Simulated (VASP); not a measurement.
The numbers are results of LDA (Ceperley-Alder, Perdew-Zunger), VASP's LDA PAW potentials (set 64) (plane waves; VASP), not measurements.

VASP input:

### INCAR
```
# general
SYSTEM  = SiNi
PREC    = Accurate
ENCUT   = 300
LREAL   = Auto   # projection in real space or not
LASPH   = .TRUE.   # aspherical one-centre terms

# electronic loop
EDIFF   = 1E-6   # SCF stop (eV)
NELM    = 100   # most electronic steps
ALGO    = Normal   # blocked Davidson
LMAXMIX = 4

# smearing
ISMEAR  = -1   # Fermi-Dirac
SIGMA   = 0.1   # width (eV)

# ions
ISIF    = 2

# output
LWAVE   = .FALSE.
LCHARG  = .FALSE.
```

**KPOINTS**
```
Automatic
0
Gamma
 6 9 3
0 0 0
```

POSCAR:
```
SiNi
1
    5.0438510000     0.0000000000     0.0000000000
    0.0000000000     3.2581950000     0.0000000000
    0.0000000000     0.0000000000    10.9279080000
Si Ni
8 8
Direct
  0.8210900000   0.7500000000   0.2911600000
  0.8210900000   0.7500000000   0.7911600000
  0.1789100000   0.2500000000   0.2088400000
  0.1789100000   0.2500000000   0.7088400000
  0.6789100000   0.2500000000   0.0411600000
  0.6789100000   0.2500000000   0.5411600000
  0.3210900000   0.7500000000   0.4588400000
  0.3210900000   0.7500000000   0.9588400000
  0.5079500000   0.2500000000   0.3442600000
  0.5079500000   0.2500000000   0.8442600000
  0.4920500000   0.7500000000   0.1557400000
  0.4920500000   0.7500000000   0.6557400000
  0.9920500000   0.7500000000   0.0942600000
  0.9920500000   0.7500000000   0.5942600000
  0.0079500000   0.2500000000   0.4057400000
  0.0079500000   0.2500000000   0.9057400000
```

POTCAR, in this order: Si Ni (LDA.64 set). Program: vasp_std.

Output of the run:

### OSZICAR
```
       N       E                     dE             d eps       ncg     rms          rms(c)
DAV:   1     0.648819626318E+03    0.64882E+03   -0.32833E+04  5360   0.130E+03
DAV:   2    -0.503135268651E+02   -0.69913E+03   -0.67285E+03  5360   0.349E+02
DAV:   3    -0.120718189363E+03   -0.70405E+02   -0.66881E+02  5763   0.129E+02
DAV:   4    -0.124193876655E+03   -0.34757E+01   -0.34293E+01  6464   0.275E+01
DAV:   5    -0.124323464818E+03   -0.12959E+00   -0.12937E+00  6760   0.503E+00    0.410E+01
DAV:   6    -0.137418552046E+03   -0.13095E+02   -0.35807E+02  6665   0.178E+02    0.453E+01
DAV:   7    -0.109591287638E+03    0.27827E+02   -0.10287E+02  6318   0.110E+02    0.106E+01
DAV:   8    -0.110697928293E+03   -0.11066E+01   -0.19583E+01  7589   0.224E+01    0.794E+00
DAV:   9    -0.110072795692E+03    0.62513E+00   -0.29995E+00  6544   0.169E+01    0.168E+00
DAV:  10    -0.110084737349E+03   -0.11942E-01   -0.15945E-01  6101   0.239E+00    0.102E+00
DAV:  11    -0.110075068539E+03    0.96688E-02   -0.15045E-02  8321   0.895E-01    0.580E-01
DAV:  12    -0.110074027169E+03    0.10414E-02   -0.75918E-03  6629   0.782E-01    0.265E-01
DAV:  13    -0.110073579312E+03    0.44786E-03   -0.67051E-04  6919   0.231E-01    0.158E-01
DAV:  14    -0.110073473615E+03    0.10570E-03   -0.22362E-04  6200   0.536E-02    0.707E-02
DAV:  15    -0.110073435142E+03    0.38472E-04   -0.86353E-05  8211   0.650E-02    0.123E-02
DAV:  16    -0.110073434461E+03    0.68181E-06   -0.19550E-05  7544   0.235E-02    0.696E-03
DAV:  17    -0.110073434478E+03   -0.17497E-07   -0.12039E-06  3244   0.815E-03
   1 F= -.11007343E+03 E0= -.11000473E+03  d E =-.137399E+00
```

OUTCAR:
```
------------------------ aborting loop because EDIFF is reached ----------------------------------------
  FORCE on cell =-STRESS in cart. coord.  units (eV):
  Direction    XX          YY          ZZ          XY          YZ          ZX
  --------------------------------------------------------------------------------------
  Total        7.2945575      6.5707800      6.5933338     -0.0000000      0.0000000      0.0000000
  in kB       65.0778481     58.6207216     58.8219334     -0.0000000      0.0000000      0.0000000
  external PRESSURE =      60.8401677 kB  Pullay stress =       0.0000000 kB
  volume of cell :      179.59
      direct lattice vectors                 reciprocal lattice vectors
     5.043851000  0.000000000  0.000000000     0.198261210  0.000000000  0.000000000
     0.000000000  3.258195000  0.000000000     0.000000000  0.306918401  0.000000000
     0.000000000  0.000000000 10.927908000     0.000000000  0.000000000  0.091508823
 POSITION                                       TOTAL-FORCE (eV/Angst)
 -----------------------------------------------------------------------------------
      4.14146      2.44365      3.18177        -0.071729     -0.000000      0.114608
      4.14146      2.44365      8.64572        -0.071729     -0.000000      0.114608
      0.90240      0.81455      2.28218         0.071729     -0.000000     -0.114608
      0.90240      0.81455      7.74614         0.071729     -0.000000     -0.114608
      3.42432      0.81455      0.44979         0.071729     -0.000000      0.114608
      3.42432      0.81455      5.91375         0.071729     -0.000000      0.114608
      1.61953      2.44365      5.01416        -0.071729     -0.000000     -0.114608
      1.61953      2.44365     10.47812        -0.071729     -0.000000     -0.114608
      2.56202      0.81455      3.76204         0.110265      0.000000     -0.168478
      2.56202      0.81455      9.22600         0.110265      0.000000     -0.168478
      2.48183      2.44365      1.70191        -0.110265      0.000000      0.168478
      2.48183      2.44365      7.16587        -0.110265     -0.000000      0.168478
      5.00375      2.44365      1.03006        -0.110265     -0.000000     -0.168478
      5.00375      2.44365      6.49402        -0.110265      0.000000     -0.168478
      0.04010      0.81455      4.43389         0.110265      0.000000      0.168478
      0.04010      0.81455      9.89784         0.110265      0.000000      0.168478
 -----------------------------------------------------------------------------------
    total drift:                                0.000000      0.000000     -0.000000
  FREE ENERGIE OF THE ION-ELECTRON SYSTEM (eV)
  ---------------------------------------------------
  free  energy   TOTEN  =      -110.0734344781 eV

  energy  without entropy=     -109.9360351421  energy(sigma->0) =     -110.00473481
```
(Selected blocks of OUTCAR.)

File OUTCAR:
```
 val. band max:       11.4648921877   @ k =   0.5000   0.2222   0.0000

 cond. band min:      11.4825535628   @ k =   0.3333   0.2222   0.0000


 Fermi energy:        11.4685739669

 k-point     1 :       0.0000    0.0000    0.0000
  band No.  band energies     occupation
      1      -2.1697      2.00000
      2      -0.9986      2.00000
      3      -0.9986      2.00000
      4       1.3540      2.00000
      5       2.6861      2.00000
      6       3.3211      2.00000
      7       3.7374      2.00000
      8       3.7374      2.00000
      9       4.5027      2.00000
     10       4.5740      2.00000
     11       4.5740      2.00000
     12       4.9337      2.00000
     13       6.5424      2.00000
     14       6.5424      2.00000
     15       6.6464      2.00000
     16       7.0278      2.00000
     17       7.1237      2.00000
     18       7.1446      2.00000
     19       7.2097      2.00000
     20       7.2656      2.00000
     21       7.2747      2.00000
     22       7.2747      2.00000
     23       7.3359      2.00000
     24       7.3359      2.00000
     25       7.3886      2.00000
     26       7.7265      2.00000
     27       7.8883      2.00000
     28       7.8883      2.00000
     29       7.9322      2.00000
     30       7.9322      2.00000
     31       7.9978      2.00000
     32       8.1055      2.00000
     33       8.3135      2.00000
     34       8.3434      2.00000
     35       8.3434      2.00000
     36       8.4094      2.00000
     37       8.4094      2.00000
     38       8.4556      2.00000
     39       8.7264      2.00000
     40       8.8327      2.00000
     41       8.9549      2.00000
     42       9.0584      2.00000
     43       9.0932      2.00000
     44       9.1157      2.00000
     45       9.1157      2.00000
     46       9.1179      2.00000
     47       9.1179      2.00000
     48       9.2508      2.00000
     49       9.3902      2.00000
     50       9.8284      2.00000
     51       9.8284      2.00000
...
```

At this cut-off the stress carries a Pulay error, which pulls relaxed volumes low.

The structure is orthorhombic NiSi (Pnma) from a computed database, with its cell scaled and then doubled along c. The cell was not relaxed at this level, and the positive pressure shows that it is compressed. NiSi is a metal here: the small gap between the printed band edges comes from the coarse k-mesh. The run is one of a series of settings (against the base run: the doubled cell, with the mesh along c cut from 5 to 3 points to match, and LREAL = Auto), some of them coarse on purpose. The run is not spin-polarised, so no magnetic state was tried.
